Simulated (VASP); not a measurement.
# CuSeO4 (F-43m) in VASP: single point with PBE

Aim: the single point of CuSeO4 with PBE.

Everything below comes from runs of VASP 6.6.1. Logs are shortened: lines on timing, memory, paths and dates and some standing lists are left out, and cuts for length are marked.

### Step 1. The cell of the first run

The structure is cubic, space group F-43m (No. 216). The conventional cell has a = 7.382 Å, b = 7.382 Å, c = 7.382 Å, α = 90.00°, β = 90.00°, γ = 90.00°. Se (site symmetry -43m) has 4 O at 1.53 Å within 2.0 Å. Within 2.0 Å of O (site symmetry 3m) lie 1 Se at 1.53 Å and 1 Cu at 1.66 Å. Within 2.2 Å of Cu (site symmetry -43m) lie 4 O at 1.66 Å.

### Step 2. Single point, PBE, collinear spin

The input, INCAR:

```
ALGO     = Normal         # electronic algorithm
EDIFF    = 1E-6           # SCF threshold, eV
ENCUT    = 600            # plane-wave cutoff, eV
GGA      = PE             # functional
GGA_COMPAT= False        
ISIF     = 2              # what is computed and relaxed
ISMEAR   = -1             # smearing method
ISPIN    = 2              # spin polarisation
LASPH    = True           # aspherical terms in the spheres
LCHARG   = False          # write CHGCAR
LMAXMIX  = 4              # l up to which the mixer works
LORBIT   = 11             # projections on sites
LREAL    = False          # projectors in reciprocal space
LWAVE    = False          # write WAVECAR
MAGMOM   = 0 0 0 0 0 1    # initial moments
NBANDS   = 34             # bands
NELM     = 200            # most SCF steps
PREC     = Accurate       # precision mode
SIGMA    = 0.0754         # smearing width, eV
```

The input, KPOINTS:

```
k-points
0
Gamma
  6 6 6
```

The input, POSCAR:

```
CuSeO4
1.0
    0.0000000000      3.6907570000      3.6907570000
    3.6907570000      0.0000000000      3.6907570000
    3.6907570000      3.6907570000      0.0000000000
Se O Cu
1 4 1
Direct
    0.0000000000      0.0000000000      0.0000000000
    0.8800000000      0.8800000000      0.8800000000
    0.8800000000      0.8800000000      0.3600000000
    0.3600000000      0.8800000000      0.8800000000
    0.8800000000      0.3600000000      0.8800000000
    0.7500000000      0.7500000000      0.7500000000
```

Potentials or basis: VASP PAW PBE potentials, release 64 (Se, O, Cu).

Launch:

```console
$ cat potpaw_PBE.64/Se/POTCAR potpaw_PBE.64/O/POTCAR potpaw_PBE.64/Cu/POTCAR > POTCAR
$ mpirun -np 1 vasp_std > vasp.out
```

OUTCAR:

```text
EDIFF = 1E-6
   ENCUT = 600
   GGA = PE
   ISIF = 2
   ISMEAR = -1
   ISPIN = 2
   LASPH = True
   LORBIT = 11
   LREAL = False
   NELM = 200
   PREC = Accurate

 ion  position               nearest neighbor table
   1  0.000  0.000  0.000-   2 1.53   3 1.53   4 1.53   5 1.53
   2  0.880  0.880  0.880-   1 1.53   6 1.66
   3  0.880  0.880  0.360-   1 1.53   6 1.66
   4  0.360  0.880  0.880-   1 1.53   6 1.66
   5  0.880  0.360  0.880-   1 1.53   6 1.66
   6  0.750  0.750  0.750-   3 1.66   4 1.66   5 1.66   2 1.66

  LATTYP: Found a face centered cubic cell.
 ALAT       =     7.3815140000

  Lattice vectors:

 A1 = (   0.0000000000,   3.6907570000,   3.6907570000)
 A2 = (   3.6907570000,   0.0000000000,   3.6907570000)
 A3 = (   3.6907570000,   3.6907570000,   0.0000000000)

Analysis of symmetry for initial positions (statically):
=====================================================================
 Subroutine PRICEL returns:
 Original cell was already a primitive cell.

 Routine SETGRP: Setting up the symmetry group for a
 face centered cubic supercell.

 Subroutine GETGRP returns: Found 24 space group operations
 (whereof 24 operations were pure point group operations)
 out of a pool of 48 trial point group operations.

The static configuration has the point symmetry T_d .

Analysis of symmetry for dynamics (positions and initial velocities):
=====================================================================
 Subroutine PRICEL returns:
 Original cell was already a primitive cell.

 Routine SETGRP: Setting up the symmetry group for a
 face centered cubic supercell.

 Subroutine GETGRP returns: Found 24 space group operations
 (whereof 24 operations were pure point group operations)
 out of a pool of 48 trial point group operations.

The dynamic configuration has the point symmetry T_d .

Analysis of structural, dynamic, and magnetic symmetry:
=====================================================================
 Subroutine PRICEL returns:
 Original cell was already a primitive cell.

 Routine SETGRP: Setting up the symmetry group for a
 face centered cubic supercell.

 Subroutine GETGRP returns: Found 24 space group operations
 (whereof 24 operations were pure point group operations)
 out of a pool of 48 trial point group operations.

[... 127 lines left out ...]
   IVDW    =     0    specifies the selected vdW correction
   LEPSILON=     F    determine dielectric tensor
   LRPA    =     F    only Hartree local field effects (RPA)
 spin polarized calculation
  energy-cutoff  :      600.00
  volume of cell :      100.55
 maximum number of plane-waves:      3386
 NGX is ok and might be reduce to    42
   NGX = 21   NGY = 21   NGZ = 21

 number of electron      41.0000009 magnetization       0.9976850

 Free energy of the ion-electron system (eV)
  ---------------------------------------------------
  ext. energy  EPLUGINS =         0.00000000
  ---------------------------------------------------
  free energy    TOTEN  =       -24.96933498 eV

  energy without entropy =      -24.90636859  energy(sigma->0) =      -24.93785179

 E-fermi :   0.9640     XC(G=0):  -7.7667

 val. band max:        0.9477869315   @ k =  -0.3333   0.5000   0.1667
 cond. band min:       1.0160329881   @ k =   0.3333   0.1667   0.0000
 fundamental gap:      0.0682460566
 Fermi energy:         0.9640220909

 spin component 1

 k-point     1 :       0.0000    0.0000    0.0000
  band No.  band energies     occupation
      1     -23.9188      1.00000
      2     -19.6795      1.00000
      3     -19.6795      1.00000
      4     -19.6795      1.00000
      5     -12.0104      1.00000
      6      -8.1668      1.00000
[... 549 lines left out ...]
     31      13.2331      0.00000
     32      13.8117      0.00000
 Fermi energy:         0.9640220909

 spin component 2

 k-point     1 :       0.0000    0.0000    0.0000
  band No.  band energies     occupation
      1     -23.8389      1.00000
      2     -19.5613      1.00000
      3     -19.5613      1.00000
      4     -19.5613      1.00000
      5     -11.8987      1.00000
      6      -7.9990      1.00000
[... 549 lines left out ...]
     31      13.2814      0.00000
     32      13.8890      0.00000
 [bands above 32 left out]

------------------------ aborting loop because EDIFF is reached ----------------------------------------

  FORCE on cell =-STRESS in cart. coord.  units (eV):
  Direction    XX          YY          ZZ          XY          YZ          ZX
  --------------------------------------------------------------------------------------
  -------------------------------------------------------------------------------------
  Total       30.7929339     30.7929339     30.7929339      0.0000000      0.0000000      0.0000000
  in kB      490.6652480    490.6652480    490.6652480      0.0000000      0.0000000      0.0000000
  external PRESSURE =     490.6652480 kB  Pullay stress =       0.0000000 kB

 VOLUME and BASIS-vectors are now :
 -----------------------------------------------------------------------------
  energy-cutoff  :      600.00
  volume of cell :      100.55
      direct lattice vectors                 reciprocal lattice vectors
     0.000000000  3.690757000  3.690757000    -0.135473563  0.135473563  0.135473563
     3.690757000  0.000000000  3.690757000     0.135473563 -0.135473563  0.135473563
     3.690757000  3.690757000  0.000000000     0.135473563  0.135473563 -0.135473563

 POSITION                                       TOTAL-FORCE (eV/Angst)
 -----------------------------------------------------------------------------------
      0.00000      0.00000      0.00000         0.000000      0.000000      0.000000
      6.49573      6.49573      6.49573        -0.646527     -0.646527     -0.646527
      4.57654      4.57654      6.49573         0.646527      0.646527     -0.646527
      6.49573      4.57654      4.57654        -0.646527      0.646527      0.646527
      4.57654      6.49573      4.57654         0.646527     -0.646527      0.646527
      5.53614      5.53614      5.53614         0.000000      0.000000      0.000000
 -----------------------------------------------------------------------------------
    total drift:                               -0.000002     -0.000002     -0.000002

  FREE ENERGIE OF THE ION-ELECTRON SYSTEM (eV)
  ---------------------------------------------------
  free  energy   TOTEN  =       -24.9693349830 eV

  energy  without entropy=      -24.9063685919  energy(sigma->0) =      -24.93785179

 total charge

# of ion       s       p       d       tot
------------------------------------------
    1        1.365   2.437   1.103   4.905
    2        1.579   3.682   0.000   5.261
    3        1.579   3.682   0.000   5.261
    4        1.579   3.682   0.000   5.261
    5        1.579   3.682   0.000   5.261
    6        0.517   0.878   9.270  10.666
--------------------------------------------------
tot          8.197  18.044  10.373  36.615

 magnetization (x)

# of ion       s       p       d       tot
------------------------------------------
    1       -0.004   0.013   0.013   0.022
    2        0.004   0.066   0.000   0.070
    3        0.004   0.066   0.000   0.070
    4        0.004   0.066   0.000   0.070
    5        0.004   0.066   0.000   0.070
    6       -0.001   0.023   0.641   0.663
--------------------------------------------------
tot          0.012   0.299   0.654   0.965
```

OSZICAR:

```text
N       E                     dE             d eps       ncg     rms          rms(c)
DAV:   1     0.461161508527E+03    0.46116E+03   -0.20818E+04  2200   0.145E+03
DAV:   2     0.279225462778E+02   -0.43324E+03   -0.38597E+03  2400   0.378E+02
DAV:   3    -0.317049669605E+02   -0.59628E+02   -0.58125E+02  2688   0.147E+02
DAV:   4    -0.339368569732E+02   -0.22319E+01   -0.22209E+01  2600   0.293E+01
DAV:   5    -0.340043628764E+02   -0.67506E-01   -0.67453E-01  2968   0.532E+00    0.314E+01
DAV:   6    -0.256552208020E+02    0.83491E+01   -0.32886E+01  3100   0.101E+02    0.118E+01
DAV:   7    -0.251444384501E+02    0.51078E+00   -0.92885E+00  3224   0.109E+02    0.904E+00
DAV:   8    -0.250086184252E+02    0.13582E+00   -0.11438E+00  3324   0.214E+01    0.419E+00
DAV:   9    -0.249686869765E+02    0.39931E-01   -0.16521E-01  3440   0.850E+00    0.660E-01
DAV:  10    -0.249692316591E+02   -0.54468E-03   -0.25648E-02  2994   0.264E+00    0.239E-01
DAV:  11    -0.249693014717E+02   -0.69813E-04   -0.19270E-03  2856   0.508E-01    0.119E-01
DAV:  12    -0.249693618973E+02   -0.60426E-04   -0.19607E-04  2930   0.254E-01    0.446E-02
DAV:  13    -0.249693496371E+02    0.12260E-04   -0.89464E-05  2516   0.753E-02    0.178E-02
DAV:  14    -0.249693384389E+02    0.11198E-04   -0.13730E-05  2512   0.325E-02    0.759E-03
DAV:  15    -0.249693358136E+02    0.26253E-05   -0.24396E-06  2344   0.173E-02    0.310E-03
DAV:  16    -0.249693349830E+02    0.83056E-06   -0.63808E-07  1980   0.119E-02
   1 F= -.24969335E+02 E0= -.24937852E+02  d E =-.629664E-01  mag=     0.9977
```

It took 4.9 min on 1 thread of AMD EPYC 7R43 (Zen 3), shared host; peak memory 0.32 GiB.

Results:

- Free energy: -24.9693 eV
- Pressure: 49.1 GPa
- Largest force: 1.120 eV/Å
- Band gap on the k mesh: zero (filled and empty bands overlap)
- Net moment: 1.00 μB per cell
- Site moments: Se +0.02; O +0.07; Cu +0.66 μB
- Valence electrons inside the program's atomic spheres: Se 4.91; O 5.26; Cu 10.67

Forces on the atoms (eV/Å):
```
Se   0.000  0.000  0.000
O   -0.647 -0.647 -0.647
O    0.647  0.647 -0.647
O   -0.647  0.647  0.647
O    0.647 -0.647  0.647
Cu   0.000  0.000  0.000
```

Caveat: the cell stands under pressure; a cell with one magnetic atom can't hold antiferromagnetic order, which such compounds often take; semilocal functionals often make such compounds metallic where correlation or magnetic order opens a gap, which also shifts bond lengths; forces of over 1 eV/Å act on the atoms, so gaps and moduli don't describe the material at rest. With open d or f shells a metallic result of PBE can be an artefact of self-interaction; +U or a hybrid may open a gap.

The gap in the log of VASP goes by the Fermi energy; the results here count the filled bands.